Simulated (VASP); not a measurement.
Given:

```xyz
2
Lattice="0.0000 3.3262 3.3262 3.3262 0.0000 3.3262 3.3262 3.3262 0.0000" Properties=species:S:1:pos:R:3 pbc="T T T"
Sn     3.3262     3.3262     0.0000
Sn     1.6631     1.6631     1.6631
```

Method: PBE GGA with spin-orbit coupling, VASP's PBE PAW potentials (set 64) (plane waves; VASP 6.6.1). Numerical set-up: 400 eV cut-off, 9×9×9 Γ-centred mesh, Gaussian smearing of 0.050 eV, potentials Sn_d.

Give the energies of bands 23 to 35 at the high-symmetry points, in eV from the Fermi level.

```
band      Γ      X      U      L      W
----  -----  -----  -----  -----  -----
23    -1.11  -7.25  -6.79  -6.01  -7.18
24    -1.11  -7.25  -6.79  -6.01  -7.18
25    -0.32  -2.22  -3.04  -1.20  -2.81
26    -0.32  -2.22  -3.04  -1.20  -2.81
27     0.32  -2.22  -1.88  -0.79  -2.64
28     0.32  -2.22  -1.88  -0.79  -2.64
29     0.32   0.92   1.16  -0.12   3.06
30     0.32   0.92   1.16  -0.12   3.06
31     1.86   0.92   3.26   3.11   3.37
32     1.86   0.92   3.26   3.11   3.37
33     2.32   7.24   5.45   3.32   4.03
34     2.32   7.24   5.45   3.32   4.03
35     2.32   7.24   5.77   5.71   4.05
```

It has no gap at this level: it comes out as a metal or semimetal.

The compound is Sn in the diamond structure, grey tin, stable below 13 °C. It was relaxed first, which changed the volume by +8 %.
